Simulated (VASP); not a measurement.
Level of theory: PBE GGA, VASP's PBE PAW potentials (set 64) (plane waves; VASP 6.6.1).

VASP input:

POSCAR:
```
Mg(100) slab
1.0
  5.1134606033   0.0000000000   0.0000000000
  0.0000000000   3.2102946657   0.0000000000
  0.0000000000   0.0000000000  26.1221646948
Mg
8
Cart
  1.2783651508   1.6051473329   9.2646882228
  3.8350954525   0.0000000000   8.5514087547
  1.2783651508   3.2102946657  12.0643108565
  3.8350954525   1.6051473329  11.3139944925
  1.2783651508   1.6051473329  14.8081702023
  3.8350954525   0.0000000000  14.0578538383
  1.2783651508   0.0000000000  17.5707559401
  3.8350954525   1.6051473329  16.8574764720
```

KPOINTS:
```
Regular mesh
0
gamma
 6 9 1
0 0 0
```

### INCAR
```
SYSTEM=Mg(100) slab
PREC=Normal; ENCUT=400; LREAL=.FALSE.
LASPH=.TRUE.
EDIFF=1E-6; NELM=100; NELMIN=4
ALGO=Normal
ISMEAR=1; SIGMA=0.1
GGA=PE
LWAVE=.FALSE.; LCHARG=.FALSE.; LORBIT=11
LVHAR=.TRUE.
DIPOL=0.5 0.5 0.5
LDIPOL=.TRUE.; IDIPOL=3
```

POTCAR, in this order: Mg (PBE.64 set). Program: vasp_std. Read from the step before: WAVECAR.

What VASP printed:

OUTCAR:
```
 ion  position               nearest neighbor table
   1  0.250  0.500  0.355-   2 3.10   2 3.10   2 3.10   2 3.10   3 3.23   3 3.23   4 3.28   4 3.28
  LATTYP: Found a simple orthorhombic cell.
 ALAT       =     3.2102946657
 B/A-ratio  =     1.5928321652
 C/A-ratio  =     8.1369990655
 Subroutine PRICEL returns:
 Original cell was already a primitive cell.
 Subroutine GETGRP returns: Found  8 space group operations
The static configuration has the point symmetry C_2h.
 The point group associated with its full space group is D_2h.
The dynamic configuration has the point symmetry C_2h.
 Subroutine INISYM returns: Found  8 space group operations
 Subroutine IBZKPT returns following result:
 Found     20 irreducible k-points:

 Following reciprocal coordinates:
            Coordinates               Weight
  0.000000  0.000000  0.000000      1.000000
  0.166667  0.000000  0.000000      2.000000
  0.333333  0.000000  0.000000      2.000000
  0.500000  0.000000  0.000000      1.000000
  0.000000  0.111111  0.000000      2.000000
  0.166667  0.111111  0.000000      4.000000
  0.333333  0.111111  0.000000      4.000000
  0.500000  0.111111  0.000000      2.000000
  0.000000  0.222222  0.000000      2.000000
  0.166667  0.222222  0.000000      4.000000
  0.333333  0.222222  0.000000      4.000000
  0.500000  0.222222  0.000000      2.000000
  0.000000  0.333333  0.000000      2.000000
  0.166667  0.333333  0.000000      4.000000
  0.333333  0.333333  0.000000      4.000000
  0.500000  0.333333  0.000000      2.000000
  0.000000  0.444444  0.000000      2.000000
  0.166667  0.444444  0.000000      4.000000
  0.333333  0.444444  0.000000      4.000000
  0.500000  0.444444  0.000000      2.000000
   k-points           NKPTS =     20   k-points in BZ     NKDIM =     20   number of bands    NBANDS=     13
   number of dos      NEDOS =    301   number of ions     NIONS =      8
...
```

**OSZICAR**
```
       N       E                     dE             d eps       ncg     rms          rms(c)
DAV:   1    -0.107762613325E+02   -0.10776E+02   -0.11126E-05   611   0.178E-02    0.272E-03
DAV:   2    -0.107762601247E+02    0.12078E-05   -0.72760E-06   622   0.158E-02    0.114E-03
DAV:   3    -0.107762599057E+02    0.21898E-06   -0.90029E-07   444   0.650E-03    0.419E-04
DAV:   4    -0.107762599003E+02    0.54287E-08   -0.32122E-07   345   0.367E-03
   1 F= -.10776260E+02 E0= -.10775114E+02  d E =-.343880E-02
```

OUTCAR:
```
------------------------ aborting loop because EDIFF is reached ----------------------------------------
  FORCE on cell =-STRESS in cart. coord.  units (eV):
  Direction    XX          YY          ZZ          XY          YZ          ZX
  --------------------------------------------------------------------------------------
  Total        0.5522770     -1.2815641     -0.3170391      0.0000000      0.0000000      0.0000000
  in kB        2.0634721     -4.7883065     -1.1845529      0.0000000      0.0000000      0.0000000
  external PRESSURE =      -1.3031291 kB  Pullay stress =       0.0000000 kB
  volume of cell :      428.81
      direct lattice vectors                 reciprocal lattice vectors
     5.113460603  0.000000000  0.000000000     0.195562277  0.000000000  0.000000000
     0.000000000  3.210294666  0.000000000     0.000000000  0.311497885  0.000000000
     0.000000000  0.000000000 26.122164695     0.000000000  0.000000000  0.038281667
 POSITION                                       TOTAL-FORCE (eV/Angst)
 -----------------------------------------------------------------------------------
      1.27837      1.60515      9.26469         0.000000      0.000000      0.023776
      3.83510      0.00000      8.55141        -0.000000      0.000000      0.007299
      1.27837      0.00000     12.06431        -0.000000     -0.000000      0.004011
      3.83510      1.60515     11.31399        -0.000000      0.000000      0.017836
      1.27837      1.60515     14.80817         0.000000      0.000000     -0.017836
      3.83510      0.00000     14.05785        -0.000000      0.000000     -0.004011
      1.27837      0.00000     17.57076        -0.000000      0.000000     -0.007299
      3.83510      1.60515     16.85748        -0.000000      0.000000     -0.023776
 -----------------------------------------------------------------------------------
    total drift:                               -0.000000     -0.000000     -0.000000
  FREE ENERGIE OF THE ION-ELECTRON SYSTEM (eV)
  ---------------------------------------------------
  free  energy   TOTEN  =       -10.7762599003 eV

  energy  without entropy=      -10.7728211021  energy(sigma->0) =      -10.77511363

 total charge

# of ion       s       p       d       tot
------------------------------------------
    1        0.212   0.121   0.009   0.341
    2        0.225   0.107   0.007   0.339
    3        0.210   0.129   0.012   0.350
    4        0.213   0.126   0.012   0.351
    5        0.213   0.126   0.012   0.351
    6        0.210   0.129   0.012   0.350
    7        0.225   0.107   0.007   0.339
    8        0.212   0.121   0.009   0.341
--------------------------------------------------
tot          1.720   0.964   0.079   2.763
```
(Selected blocks of OUTCAR.)

OUTCAR:
```
 val. band max:       -0.9047111485   @ k =   0.0000   0.0000   0.0000

 cond. band min:      -0.8839278011   @ k =   0.5000   0.4444   0.0000


 Fermi energy:        -0.8984451068

 k-point     1 :       0.0000    0.0000    0.0000
  band No.  band energies     occupation
      1      -7.5635      2.00000
      2      -6.8509      2.00000
      3      -5.7090      2.00000
      4      -4.1463      2.00000
      5      -2.3697      2.00000
      6      -2.2237      2.00000
      7      -1.6613      2.00000
      8      -1.5787      2.00000
      9      -0.9047      1.10583
     10      -0.5384     -0.00000
     11      -0.5182     -0.00000
     12       0.2643     -0.00000
     13       0.8922     -0.00000

 k-point     2 :       0.1667    0.0000    0.0000
  band No.  band energies     occupation
      1      -7.4037      2.00000
      2      -6.6925      2.00000
      3      -5.5531      2.00000
      4      -4.0007      2.00000
      5      -3.6398      2.00000
      6      -2.9665      2.00000
      7      -2.1913      2.00000
      8      -1.8316      2.00000
      9      -0.3970     -0.00000
     10      -0.3546     -0.00000
     11       0.0417     -0.00000
     12       0.7234     -0.00000
     13       1.3856      0.00000

 k-point     3 :       0.3333    0.0000    0.0000
  band No.  band energies     occupation
      1      -6.9261      2.00000
      2      -6.2205      2.00000
      3      -5.0969      2.00000
      4      -5.0345      2.00000
      5      -4.3178      2.00000
      6      -3.5969      2.00000
      7      -3.1099      2.00000
      8      -1.7781      2.00000
      9      -1.6391      2.00000
     10      -0.2920     -0.00000
     11       0.5545     -0.00000
     12       1.6375      0.00000
     13       2.2466      0.00000

 k-point     4 :       0.5000    0.0000    0.0000
  band No.  band energies     occupation
      1      -6.1387      2.00000
      2      -6.1387      2.00000
      3      -5.4329      2.00000
...
```

The cell is a thin slab with vacuum, built from Mg (hcp): (100) face.
